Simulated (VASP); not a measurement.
All values below come from PBEsol GGA, VASP's PBE PAW potentials (set 64) (plane waves; VASP).

Input for VASP

### INCAR
```
ALGO = Normal
EDIFF = 1E-6
EDIFFG = -0.02
ENCUT = 620
GGA = PS
IBRION = 2
ISIF = 3
ISMEAR = 1
LASPH = T
LCHARG = F
LMAXMIX = 4
LREAL = F
LWAVE = F
NELM = 100
NSW = 40
PREC = Accurate
PSTRESS = 50
SIGMA = 0.1
SYSTEM = VN
```

### KPOINTS
```
Automatic mesh
0
Gamma
15 15 15
0 0 0
```

### POSCAR
```
VN
1.0
  0.0000000000   2.0279222939   2.0279222939
  2.0279222939   0.0000000000   2.0279222939
  2.0279222939   2.0279222939   0.0000000000
V N
1 1
Cart
  0.0000000000   0.0000000000   0.0000000000
  2.0279222939   2.0279222939   2.0279222939
```

POTCAR, in this order: V_sv N (PBE.64 set). Program: vasp_std.

Output of the run:

### OSZICAR
```
       N       E                     dE             d eps       ncg     rms          rms(c)
DAV:   1     0.161786165557E+03    0.16179E+03   -0.11216E+04  3120   0.180E+03
DAV:   2    -0.173165920657E+02   -0.17910E+03   -0.17368E+03  3330   0.462E+02
DAV:   3    -0.256074945780E+02   -0.82909E+01   -0.81834E+01  3410   0.103E+02
DAV:   4    -0.257349351477E+02   -0.12744E+00   -0.12708E+00  3610   0.119E+01
DAV:   5    -0.257362482188E+02   -0.13131E-02   -0.13129E-02  3459   0.116E+00    0.338E+01
DAV:   6    -0.215445660122E+02    0.41917E+01   -0.30641E+01  4007   0.749E+01    0.926E+00
DAV:   7    -0.206958676401E+02    0.84870E+00   -0.70697E+00  3634   0.353E+01    0.109E+01
DAV:   8    -0.206170355881E+02    0.78832E-01   -0.99846E-01  3298   0.156E+01    0.276E+00
DAV:   9    -0.205596342020E+02    0.57401E-01   -0.15219E-01  3551   0.622E+00    0.390E-01
DAV:  10    -0.205594553705E+02    0.17883E-03   -0.84919E-03  3225   0.113E+00    0.295E-01
DAV:  11    -0.205592412076E+02    0.21416E-03   -0.53607E-04  3265   0.341E-01    0.436E-02
DAV:  12    -0.205592420439E+02   -0.83625E-06   -0.25572E-05  3185   0.565E-02    0.290E-02
DAV:  13    -0.205592404498E+02    0.15941E-05   -0.37423E-06  3057   0.255E-02    0.366E-03
DAV:  14    -0.205592404188E+02    0.31036E-07   -0.10952E-07  1565   0.422E-03
   1 F= -.20038713E+02 E0= -.20038299E+02  d E =-.200387E+02
```

File OUTCAR:
```
------------------------ aborting loop because EDIFF is reached ----------------------------------------
  FORCE on cell =-STRESS in cart. coord.  units (eV):
  Direction    XX          YY          ZZ          XY          YZ          ZX
  --------------------------------------------------------------------------------------
  Total        0.5171998      0.5171998      0.5171998      0.0000000     -0.0000000      0.0000000
  in kB       49.6803907     49.6803907     49.6803907      0.0000000     -0.0000000      0.0000000
  external PRESSURE =      -0.3196093 kB  Pullay stress =      50.0000000 kB
  volume of cell :       16.68
      direct lattice vectors                 reciprocal lattice vectors
     0.000000000  2.027922294  2.027922294    -0.246557771  0.246557771  0.246557771
     2.027922294  0.000000000  2.027922294     0.246557771 -0.246557771  0.246557771
     2.027922294  2.027922294  0.000000000     0.246557771  0.246557771 -0.246557771
  FREE ENERGIE OF THE ION-ELECTRON SYSTEM (eV)
  ---------------------------------------------------
  free  energy   TOTEN  =       -20.5592404188 eV

  energy  without entropy=      -20.5579962048  energy(sigma->0) =      -20.55882568
  enthalpy is  TOTEN    =       -20.0387133169 eV   P V=        0.5205271019

 reached required accuracy - stopping structural energy minimisation
```
(Selected blocks of OUTCAR.)

The compound is VN in the rock salt structure, which distorts at low temperature. It was relaxed first under an external pressure of 5 GPa. The run is not spin-polarised, so no magnetic state was tried. VASP warned that the highest band is occupied, so more bands are needed.
